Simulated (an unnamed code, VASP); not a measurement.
# Cross-check of H90C64N16O5 between VASP and the unnamed code

Wanted: the spread between two codes on one cell, functional and k mesh. The cell is taken from a series of runs on this material, whose earlier steps may have relaxed, scaled, displaced or heated it; both programs get it as it stands.

Main program and level: unnamed code; plane waves, with VASP 6.6.1 beside it; PBE with D3(BJ).

**1. Set-up**

The cell holds 175 atoms: 64 C, 16 N, 90 H and 5 O. Cell: a = 12.573 Å, b = 12.573 Å, c = 12.573 Å, α = 90.0°, β = 90.0°, γ = 90.0°.

**2. VASP: single point, PBE with D3(BJ)**

A single point takes one fixed geometry, so differences don't come from the geometry; what else differs is listed under the comparison.

Lines of VASP's logs that name or quote its potential files are left out.

Input file INCAR:

```
SYSTEM = H90C64N16O5
PREC = Accurate
ENCUT = 600
EDIFF = 1E-06
NELM = 120
ISMEAR = -1
SIGMA = 0.025
LREAL = Auto
ALGO = Normal
GGA = PE
IVDW = 12
NBANDS = 350
LORBIT = 11
LWAVE = .FALSE.
LCHARG = .FALSE.
ISIF = 2
LASPH = .TRUE.
GGA_COMPAT = .FALSE.
EFERMI = MIDGAP
```

Input file POSCAR:

```
H90C64N16O5
1.0
   12.5734300000      0.0000000000      0.0000000000
    0.0000000000     12.5734300000      0.0000000000
    0.0000000000      0.0000000000     12.5734300000
C N H O
64 16 90 5
Direct
    0.7043300000      0.7785200000      0.0341300000
    0.7392400000      0.8056700000      0.1365900000
    0.6599500000      0.7814800000      0.2064300000
    0.6044100000      0.7319800000      0.0458900000
    0.6425200000      0.8281600000      0.7322800000
    0.5888400000      0.7896800000      0.6394500000
    0.6294500000      0.8391400000      0.5484200000
    0.7162100000      0.9006100000      0.6927000000
    0.9230800000      0.6812000000      0.5196700000
    0.9756400000      0.6439300000      0.4275200000
    0.0775800000      0.6261700000      0.4539300000
    0.9957900000      0.6694400000      0.5977000000
    0.6297500000      0.4275600000      0.7481200000
    0.6790100000      0.4957800000      0.8203800000
    0.7256900000      0.5741200000      0.7593700000
    0.6368700000      0.4747800000      0.6460500000
    0.0286300000      0.9707000000      0.5940900000
    0.0283700000      0.9905200000      0.7021200000
    0.0968400000      0.0735700000      0.7160500000
    0.0778000000      0.0529700000      0.5447700000
    0.3264800000      0.6986800000      0.5909600000
    0.3018700000      0.6715000000      0.6986100000
    0.2500600000      0.7569300000      0.7412300000
    0.2982100000      0.8023200000      0.5743200000
    0.4347800000      0.1707300000      0.8521900000
    0.3669500000      0.0896800000      0.8828500000
    0.3974000000      0.9986400000      0.8298400000
    0.5050600000      0.1268100000      0.7856600000
    0.4378600000      0.0591800000      0.4160600000
    0.3941300000      0.1592400000      0.4172100000
[... 139 atom lines left out ...]
    0.7064600000      0.3010500000      0.9273900000
    0.8490200000      0.2847100000      0.8546000000
    0.8651100000      0.0389300000      0.8972600000
    0.7408000000      0.0625100000      0.0692400000
    0.5643600000      0.9806000000      0.0108400000
    0.6437600000      0.2789300000      0.9710600000
```

Input file KPOINTS:

```
Automatic mesh
0
Gamma
1 1 1
0 0 0
```

PAW data sets: C, N, H and O (PBE family, release 64).

Launch:

```sh
export OMP_NUM_THREADS=3
mpirun -np 1 vasp_gam
```

Numbers of over 12 decimals in the logs are rounded to 6 here.

The program printed:

```text
[banner, memory and clock lines left out]
running    1 mpi-ranks, on    1 nodes
[...]
Offloading initialized ...    1 GPUs detected
[...]
LDA part: xc-table for (Slater+PW92), standard interpolation
 POSCAR, INCAR and KPOINTS ok, starting setup
[...]
entering main loop
       N       E                     dE             d eps       ncg     rms          rms(c)
DAV:   1     0.355688349311E+04    0.35569E+04   -0.25123E+05   716   0.133E+03
DAV:   2    -0.722943298173E+03   -0.42798E+04   -0.40623E+04   890   0.299E+02
DAV:   3    -0.116372772264E+04   -0.44078E+03   -0.43684E+03   872   0.985E+01
DAV:   4    -0.117511210140E+04   -0.11384E+02   -0.11343E+02   864   0.181E+01
[...]
DAV:  16    -0.106547793488E+04    0.11166E-04   -0.39075E-05   912   0.177E-02    0.662E-03
DAV:  17    -0.106547793233E+04    0.25484E-05   -0.11447E-05   920   0.102E-02    0.351E-03
DAV:  18    -0.106547793206E+04    0.26613E-06   -0.42791E-06   848   0.490E-03
   1 F= -.10747962E+04 E0= -.10747962E+04  d E =0.000000E+00
```

OUTCAR, selected parts (step 2):

```text
  FREE ENERGIE OF THE ION-ELECTRON SYSTEM (eV)
  ---------------------------------------------------
  free  energy   TOTEN  =     -1074.7961862547 eV

  energy  without entropy=    -1074.7961862547  energy(sigma->0) =    -1074.79618625
```

The run ends at a pressure of 2.49 GPa, with forces up to 4.1 eV/Å.

**3. The unnamed code: single point, PBE with D3(BJ)**

The unnamed code runs on its default PAW (the set named soft_2) files.

The same cell, functional, mesh and smearing now go to the unnamed code, which takes its cutoff from its data sets.

Input file input.yaml:

```yaml
crystal:
  lattice:
    - [12.57343, 0.0, 0.0]
    - [0.0, 12.57343, 0.0]
    - [0.0, 0.0, 12.57343]
  atoms:
    - { symbol: C, position: [0.70433, 0.77852, 0.03413] }
    - { symbol: C, position: [0.73924, 0.80567, 0.13659] }
    - { symbol: C, position: [0.65995, 0.78148, 0.20643] }
    - { symbol: "N", position: [0.57546, 0.74461, 0.15044] }
    - { symbol: C, position: [0.60441, 0.73198, 0.04589] }
    - { symbol: H, position: [0.75915, 0.78734, 0.97206] }
    - { symbol: H, position: [0.8155, 0.83715, 0.15241] }
    - { symbol: H, position: [0.65472, 0.78152, 0.28888] }
    - { symbol: H, position: [0.50506, 0.72633, 0.17442] }
    - { symbol: H, position: [0.55511, 0.70131, 0.98348] }
    - { symbol: C, position: [0.64252, 0.82816, 0.73228] }
    - { symbol: C, position: [0.58884, 0.78968, 0.63945] }
    - { symbol: C, position: [0.62945, 0.83914, 0.54842] }
    - { symbol: "N", position: [0.7106, 0.90212, 0.58435] }
    - { symbol: C, position: [0.71621, 0.90061, 0.6927] }
    - { symbol: H, position: [0.63157, 0.80239, 0.81507] }
    - { symbol: H, position: [0.53111, 0.73092, 0.63565] }
    - { symbol: H, position: [0.60447, 0.83526, 0.46583] }
    - { symbol: H, position: [0.75098, 0.94964, 0.53225] }
    - { symbol: H, position: [0.76521, 0.952, 0.7355] }
    - { symbol: C, position: [0.92308, 0.6812, 0.51967] }
    - { symbol: C, position: [0.97564, 0.64393, 0.42752] }
    - { symbol: C, position: [0.07758, 0.62617, 0.45393] }
    - { symbol: "N", position: [0.08775, 0.62545, 0.56191] }
    - { symbol: C, position: [0.99579, 0.66944, 0.5977] }
    - { symbol: H, position: [0.84341, 0.71421, 0.53414] }
    - { symbol: H, position: [0.94201, 0.64281, 0.3509] }
    - { symbol: H, position: [0.13986, 0.60655, 0.40388] }
    - { symbol: H, position: [0.15588, 0.61591, 0.60906] }
    - { symbol: H, position: [0.97399, 0.68264, 0.67785] }
    - { symbol: C, position: [0.62975, 0.42756, 0.74812] }
    - { symbol: C, position: [0.67901, 0.49578, 0.82038] }
    - { symbol: C, position: [0.72569, 0.57412, 0.75937] }
    - { symbol: "N", position: [0.70357, 0.56101, 0.65199] }
    - { symbol: C, position: [0.63687, 0.47478, 0.64605] }
    - { symbol: H, position: [0.58025, 0.35321, 0.76768] }
    - { symbol: H, position: [0.68157, 0.49327, 0.91151] }
    - { symbol: H, position: [0.76661, 0.6433, 0.78283] }
    - { symbol: H, position: [0.73042, 0.60234, 0.58858] }
    - { symbol: H, position: [0.59275, 0.44344, 0.577] }
    - { symbol: C, position: [0.02863, 0.9707, 0.59409] }
    - { symbol: C, position: [0.02837, 0.99052, 0.70212] }
    - { symbol: C, position: [0.09684, 0.07357, 0.71605] }
    - { symbol: "N", position: [0.11983, 0.11729, 0.61912] }
    - { symbol: C, position: [0.0778, 0.05297, 0.54477] }
    - { symbol: H, position: [0.99459, 0.89689, 0.55902] }
    - { symbol: H, position: [0.9936, 0.94525, 0.76164] }
    - { symbol: H, position: [0.1297, 0.10641, 0.79349] }
    - { symbol: H, position: [0.17456, 0.1724, 0.60689] }
    - { symbol: H, position: [0.08858, 0.0617, 0.45896] }
    - { symbol: C, position: [0.32648, 0.69868, 0.59096] }
    - { symbol: C, position: [0.30187, 0.6715, 0.69861] }
    - { symbol: C, position: [0.25006, 0.75693, 0.74123] }
    - { symbol: "N", position: [0.24256, 0.83604, 0.66501] }
    - { symbol: C, position: [0.29821, 0.80232, 0.57432] }
    - { symbol: H, position: [0.36764, 0.64649, 0.53219] }
    - { symbol: H, position: [0.30518, 0.59185, 0.73571] }
    - { symbol: H, position: [0.20265, 0.77103, 0.81115] }
    - { symbol: H, position: [0.20644, 0.90781, 0.6721] }
    - { symbol: H, position: [0.30327, 0.85915, 0.50837] }
    - { symbol: C, position: [0.43478, 0.17073, 0.85219] }
    - { symbol: C, position: [0.36695, 0.08968, 0.88285] }
    - { symbol: C, position: [0.3974, 0.99864, 0.82984] }
    - { symbol: "N", position: [0.4756, 0.02631, 0.76163] }
    - { symbol: C, position: [0.50506, 0.12681, 0.78566] }
    - { symbol: H, position: [0.43108, 0.24762, 0.88346] }
    - { symbol: H, position: [0.30187, 0.10108, 0.93875] }
    - { symbol: H, position: [0.37295, 0.9153, 0.83721] }
    - { symbol: H, position: [0.52097, 0.9741, 0.7138] }
    - { symbol: H, position: [0.5726, 0.15644, 0.75167] }
    - { symbol: C, position: [0.43786, 0.05918, 0.41606] }
    - { symbol: C, position: [0.39413, 0.15924, 0.41721] }
    - { symbol: C, position: [0.36588, 0.17914, 0.31396] }
    - { symbol: "N", position: [0.4108, 0.10449, 0.25046] }
    - { symbol: C, position: [0.45501, 0.02609, 0.31329] }
    - { symbol: H, position: [0.4585, 0.00987, 0.48102] }
    - { symbol: H, position: [0.36564, 0.21006, 0.48306] }
    - { symbol: H, position: [0.32244, 0.24444, 0.27778] }
    - { symbol: H, position: [0.40052, 0.10541, 0.1685] }
    - { symbol: H, position: [0.49182, 0.95697, 0.28327] }
    - { symbol: C, position: [0.32382, 0.83925, 0.15868] }
    - { symbol: C, position: [0.32921, 0.78785, 0.25767] }
    - { symbol: C, position: [0.33878, 0.67918, 0.24268] }
    - { symbol: "N", position: [0.35169, 0.6673, 0.1332] }
    - { symbol: C, position: [0.33574, 0.76165, 0.08393] }
    - { symbol: H, position: [0.32353, 0.92729, 0.14124] }
    - { symbol: H, position: [0.32345, 0.82562, 0.32721] }
    - { symbol: H, position: [0.33843, 0.61632, 0.30051] }
    - { symbol: H, position: [0.35949, 0.59372, 0.0944] }
    - { symbol: H, position: [0.34607, 0.76345, 0.99738] }
    - { symbol: C, position: [0.55785, 0.45751, 0.30406] }
    - { symbol: C, position: [0.58874, 0.54034, 0.37847] }
    - { symbol: C, position: [0.69489, 0.55595, 0.35928] }
    - { symbol: "N", position: [0.72766, 0.48792, 0.28039] }
    - { symbol: C, position: [0.64782, 0.41971, 0.2555] }
    - { symbol: H, position: [0.48265, 0.42192, 0.29749] }
    - { symbol: H, position: [0.53058, 0.57537, 0.43377] }
    - { symbol: H, position: [0.74805, 0.61365, 0.38858] }
    - { symbol: H, position: [0.80056, 0.48337, 0.24834] }
    - { symbol: H, position: [0.66122, 0.36175, 0.1892] }
    - { symbol: C, position: [0.23725, 0.36526, 0.60553] }
    - { symbol: C, position: [0.13321, 0.39304, 0.64525] }
    - { symbol: C, position: [0.14175, 0.39696, 0.75146] }
    - { symbol: "N", position: [0.24304, 0.36596, 0.77715] }
    - { symbol: C, position: [0.30334, 0.35598, 0.69128] }
    - { symbol: H, position: [0.25793, 0.3645, 0.52471] }
    - { symbol: H, position: [0.06305, 0.40836, 0.59836] }
    - { symbol: H, position: [0.08588, 0.41662, 0.80959] }
    - { symbol: H, position: [0.2701, 0.36307, 0.85484] }
    - { symbol: H, position: [0.38995, 0.33794, 0.69692] }
    - { symbol: C, position: [0.99332, 0.66704, 0.94872] }
    - { symbol: C, position: [0.97174, 0.77874, 0.91558] }
    - { symbol: C, position: [0.04024, 0.8433, 0.97069] }
    - { symbol: "N", position: [0.09613, 0.77736, 0.03608] }
    - { symbol: C, position: [0.06708, 0.6751, 0.028] }
    - { symbol: H, position: [0.95104, 0.59414, 0.92856] }
    - { symbol: H, position: [0.91061, 0.80025, 0.86089] }
    - { symbol: H, position: [0.04504, 0.92882, 0.97809] }
    - { symbol: H, position: [0.15518, 0.80038, 0.08792] }
    - { symbol: H, position: [0.1031, 0.60923, 0.06512] }
    - { symbol: C, position: [0.31152, 0.41113, 0.06829] }
    - { symbol: C, position: [0.31356, 0.48557, 0.98352] }
    - { symbol: C, position: [0.41077, 0.49376, 0.93883] }
    - { symbol: "N", position: [0.47496, 0.42937, 0.99854] }
    - { symbol: C, position: [0.41627, 0.38547, 0.08483] }
    - { symbol: H, position: [0.23648, 0.38799, 0.10953] }
    - { symbol: H, position: [0.24192, 0.5293, 0.96235] }
    - { symbol: H, position: [0.43922, 0.53331, 0.86675] }
    - { symbol: H, position: [0.5497, 0.42173, 0.97914] }
    - { symbol: H, position: [0.45508, 0.33023, 0.13936] }
    - { symbol: C, position: [0.03251, 0.4539, 0.19293] }
    - { symbol: C, position: [0.94895, 0.4211, 0.1283] }
    - { symbol: C, position: [0.90957, 0.32417, 0.16202] }
    - { symbol: "N", position: [0.96603, 0.29512, 0.24979] }
    - { symbol: C, position: [0.04825, 0.36615, 0.25908] }
    - { symbol: H, position: [0.0689, 0.53383, 0.20522] }
    - { symbol: H, position: [0.90892, 0.4792, 0.07841] }
    - { symbol: H, position: [0.83456, 0.28382, 0.1396] }
    - { symbol: H, position: [0.95188, 0.23241, 0.29276] }
    - { symbol: H, position: [0.10109, 0.35226, 0.3223] }
    - { symbol: C, position: [0.81286, 0.17382, 0.53118] }
    - { symbol: C, position: [0.83315, 0.0899, 0.45614] }
    - { symbol: C, position: [0.77042, 0.10341, 0.36869] }
    - { symbol: "N", position: [0.71901, 0.1963, 0.38245] }
    - { symbol: C, position: [0.74993, 0.2431, 0.47537] }
    - { symbol: H, position: [0.862, 0.19336, 0.59908] }
    - { symbol: H, position: [0.89595, 0.02893, 0.46685] }
    - { symbol: H, position: [0.76869, 0.06295, 0.29066] }
    - { symbol: H, position: [0.66657, 0.22242, 0.32545] }
    - { symbol: H, position: [0.73671, 0.32398, 0.48494] }
    - { symbol: C, position: [0.11878, 0.05587, 0.2323] }
    - { symbol: C, position: [0.13597, 0.11912, 0.14218] }
    - { symbol: C, position: [0.04497, 0.13137, 0.09318] }
    - { symbol: "N", position: [0.97048, 0.06758, 0.14445] }
    - { symbol: C, position: [0.01513, 0.02365, 0.22754] }
    - { symbol: H, position: [0.16407, 0.0394, 0.29858] }
    - { symbol: H, position: [0.20386, 0.16617, 0.12314] }
    - { symbol: H, position: [0.00899, 0.18026, 0.03768] }
    - { symbol: H, position: [0.89354, 0.05475, 0.11608] }
    - { symbol: H, position: [0.97661, 0.96813, 0.28209] }
    - { symbol: O, position: [0.84902, 0.28471, 0.8546] }
    - { symbol: H, position: [0.91308, 0.33185, 0.85429] }
    - { symbol: H, position: [0.81487, 0.28593, 0.78278] }
    - { symbol: O, position: [0.86511, 0.03893, 0.89726] }
    - { symbol: H, position: [0.92686, 0.98883, 0.89834] }
    - { symbol: H, position: [0.89162, 0.11353, 0.88971] }
    - { symbol: O, position: [0.7408, 0.06251, 0.06924] }
    - { symbol: H, position: [0.66621, 0.03554, 0.06328] }
    - { symbol: H, position: [0.7798, 0.04779, 0.0015] }
    - { symbol: O, position: [0.56436, 0.9806, 0.01084] }
    - { symbol: H, position: [0.5882, 0.90522, 0.01953] }
    - { symbol: H, position: [0.52868, 0.98915, 0.94028] }
    - { symbol: O, position: [0.64376, 0.27893, 0.97106] }
    - { symbol: H, position: [0.66024, 0.2107, 0.00844] }
    - { symbol: H, position: [0.70646, 0.30105, 0.92739] }
kpoints:
  mp_grid: { grid: [1, 1, 1] }
hamiltonian:
  xc: pbe
  dispersion: d3bj
scf:
  occupations: { method: fermi_dirac, width: 0.025 }
output:
  forces: true
  stress: true
  populations: intrinsic
  dos:
    method: { smearing: { sigma: 0.15 } }
    de: 0.1
    projected: { site_lists: { C: [C], H: [H], "N": ["N"], O: [O] } }
  eigenvalues: true
  write_density: true
  write_potential: true
  volumetric_format: npy
  elf: true
```

Launch:

```sh
dft run input.yaml --threads 8 --pin off --max-ram 15872MiB --backend cpu --events-out ev --progress --plain --runs-dir out
```

The program printed:

```text
Engine: dft, x86_64-unknown-linux-gnu
Pseudopotentials: kind: paw
Pseudopotential: C, paw, valence charge 4, recommended cutoff 420 eV (normal), C.paw
Pseudopotential: N, paw, valence charge 5, recommended cutoff 420 eV (normal), N.paw
Pseudopotential: H, paw, valence charge 1, recommended cutoff 420 eV (normal), H.paw
Pseudopotential: O, paw, valence charge 6, recommended cutoff 420 eV (normal), O.paw
Functional definition: PBE
  parameter kappa = 0.804
  parameter beta = 0.066725
  exchange = pbe_x(kappa = kappa, mu = beta*pi^2/3)
  correlation = pbe_c(beta = beta)
Crystal: 175 atoms, lattice volume = 1987.748 Å³
Basis set: ecut = 420 eV, 38911 PW (Γ), exchange–correlation on 180×180×180 points (8 copies of the dense FFT grid, shifted against one another)
Bands: 403, of which v1, the nominal top of the filled ones, is band 228 counted from 1 (227 counted from 0)
Symmetry: 1 space group operations
Space group: P1 (ITA 1), of the structure as read, at distance tolerance 1.3e-4 Å
k-points: 1
Non-local potential: C, projectors of the file, l = 0: 2, l = 1: 2, l = 2: 1
Non-local potential: N, projectors of the file, l = 0: 2, l = 1: 2, l = 2: 1
Non-local potential: H, projectors of the file, l = 0: 2, l = 1: 1
Non-local potential: O, projectors of the file, l = 0: 2, l = 1: 2, l = 2: 1
PAW form: soft (Blöchl's): semilocal exchange-correlation on the pseudo side does not see the compensation charge
PAW one-centre angular grid: C, 110 points (default); XC on 64 Gauss nodes
PAW one-centre angular grid: N, 110 points (default); XC on 64 Gauss nodes
PAW one-centre angular grid: H, 110 points (default); XC on 64 Gauss nodes
PAW one-centre angular grid: O, 110 points (default); XC on 64 Gauss nodes
Initial density: superposition of atomic densities (neutral atoms: chi_scale 0, normalization atom), corrected by the library's trained network
Initial wavefunctions: pseudopotential atomic-orbital guess
Functional: x = pbe(κ = 0.804, μ = 0.219515), c = pbe(β = 0.066725)
SCF iter   1: F=—  HF=-26478.593952 eV  |F-HF|=—  |Δ(HF+E_count)|=         —  Δρ=7.68e-3  dr2=1.65e0  ethr=1.77e-3  ⟨swp⟩=6.0  Hψ=1861  notcnv=0  defer=63
preconditioner: auto → Resta (q_TF=auto, 2.135 Å⁻¹)  ε∞=2.3  [insulator: Δε(μ)=3.943 eV  Ē_g=15.527 eV  σ=0.025 eV  W_gap=1.00  n_scr=340 (ndim 8)  ℏωp=17.8 eV  f_vac=0.228  D(μ)=0.00/eV (n_scr^D=0)  ε∞_Penn≈2.3]
SCF iter   2: F=—  HF=-26478.226855 eV  |F-HF|=—  |Δ(HF+E_count)|=   3.67e-1  Δρ=3.75e-3  dr2=2.67e-1  ethr=3.62e-4  ⟨swp⟩=2.0  Hψ=576  notcnv=0  defer=168
SCF iter   3: F=—  HF=-26478.220562 eV  |F-HF|=—  |Δ(HF+E_count)|=   6.29e-3  Δρ=1.70e-3  dr2=7.01e-2  ethr=5.86e-5  ⟨swp⟩=3.0  Hψ=452  notcnv=0  defer=168
SCF iter   4: F=—  HF=-26478.222733 eV  |F-HF|=—  |Δ(HF+E_count)|=   2.17e-3  Δρ=4.88e-4  dr2=7.78e-3  ethr=1.54e-5  ⟨swp⟩=3.0  Hψ=467  notcnv=0  defer=168
SCF iter   5: F=—  HF=-26478.225040 eV  |F-HF|=—  |Δ(HF+E_count)|=   2.31e-3  Δρ=1.80e-4  dr2=7.38e-4  ethr=1.71e-6  ⟨swp⟩=2.0  Hψ=582  notcnv=0  defer=170
SCF iter   6: F=—  HF=-26478.225309 eV  |F-HF|=—  |Δ(HF+E_count)|=   2.69e-4  Δρ=1.07e-4  dr2=2.37e-4  ethr=1.62e-7  ⟨swp⟩=2.0  Hψ=460  notcnv=0  defer=170
SCF iter   7: F=—  HF=-26478.225278 eV  |F-HF|=—  |Δ(HF+E_count)|=   3.19e-5  Δρ=2.06e-5  dr2=9.55e-6  ethr=5.21e-8  ⟨swp⟩=2.0  Hψ=460  notcnv=0  defer=170
SCF iter   8: F=—  HF=-26478.225309 eV  |F-HF|=—  |Δ(HF+E_count)|=   3.12e-5  Δρ=9.71e-6  dr2=2.48e-6  ethr=2.09e-9  ⟨swp⟩=2.0  Hψ=457  notcnv=0  defer=170
SCF iter   9: F=—  HF=-26478.225309 eV  |F-HF|=—  |Δ(HF+E_count)|=   9.23e-8  Δρ=2.92e-6  dr2=1.76e-7  ethr=5.43e-10  ⟨swp⟩=2.0  Hψ=457  notcnv=0  defer=170
SCF iter  10: F=-26478.225309 eV  HF=-26478.225309 eV  |F-HF|=9.39e-9  |Δ(HF+E_count)|=   1.31e-7  Δρ=1.16e-6  dr2=3.21e-8  ethr=2.19e-11  ⟨swp⟩=19.0  Hψ=3647  notcnv=0
SCF 1 converged in 10 iterations: F = -26478.225309 eV  dr2 = 3.21e-8
  greatest PAW one-centre occupation: 0.864 electrons in one spin orbital (limit 2), on the O atom at site 163 (counted from 0), in its partial waves of l = 0
[...]
atom 165  H     -0.95479711     1.18603202     0.02114761
  atom 166  H     -0.14917833    -1.01627484    -0.13399721
  atom 167  O      0.53705804     0.69570401     0.30776200
  atom 168  H      0.62451833    -0.03179589    -0.58391006
  atom 169  H     -0.70295099    -0.08635106     0.37632059
  atom 170  O     -0.65618855    -0.57912111    -0.34484493
  atom 171  H     -0.36535864     0.62883951    -0.48952435
  atom 172  H      0.44463142    -0.30877635     1.05403523
  atom 173  O      0.60358538    -0.09424392     0.03011731
  atom 174  H      0.32112194     0.79735738    -0.72151132
  atom 175  H     -0.48059748    -0.81612979     0.87247703
  max |Σ_I F_I| component: 5.90e-5 eV/Å
--- Stress (GPa, compression-positive) ---
        3.350744       0.425180       0.858715
        0.425180       1.343272       0.370185
        0.858715       0.370185       2.884332
  P = ⅓ Tr σ = 2.5261 GPa (25.261 kbar)
--- Band table (eV) ---
  k-point 0: bands = [... 224 lower, -0.3056, -0.2936, -0.2676, -0.1347, 3.3813, 3.8603, 4.0080, 4.0643, ... 171 higher]
--- intrinsic populations: 175 sites ---
  site symbol       q [e]
     0      C      4.2743
     1      C      4.2516
     2      C      4.1518
     3      N      5.2166
     4      C      4.1751
     5      H      0.8092
     6      H      0.8066
     7      H      0.8081
     8      H      0.6723
     9      H      0.8126
    10      C      4.2703
    11      C      4.2712
    12      C      4.1749
    13      N      5.2147
    14      C      4.1733
    15      H      0.8216
    16      H      0.8027
    17      H      0.8145
    18      H      0.6816
    19      H      0.7909
    20      C      4.2722
    21      C      4.2737
    22      C      4.1570
    23      N      5.2084
[...]
167      H      0.6261
   168      H      0.6373
   169      O      6.7305
   170      H      0.6185
   171      H      0.6098
   172      O      6.8084
   173      H      0.6163
   174      H      0.6239
  spilling = -0.000000 (of n_electrons = 456.000000)
```

Run time: 13 s. Hardware: 8 threads of Intel Xeon Platinum 8488C (Sapphire Rapids), shared host; peak memory 2.7 GiB.

[end of part 1 of 2]

[Lines on the potential files, build, host, timing and source positions are cut from VASP's logs without a mark.]

[Logs are printed without paths, hosts, clocks, repeated set-up lines and the standing remarks that a program may print on its own settings, such as how far it seeks lower states.]

[Hosts, paths, dates, database ids (printed as entryN), source tags and the programs' standing remarks are cut or masked in the printed files.]

[VASP runs that did not converge can be left out without a line of their own.]
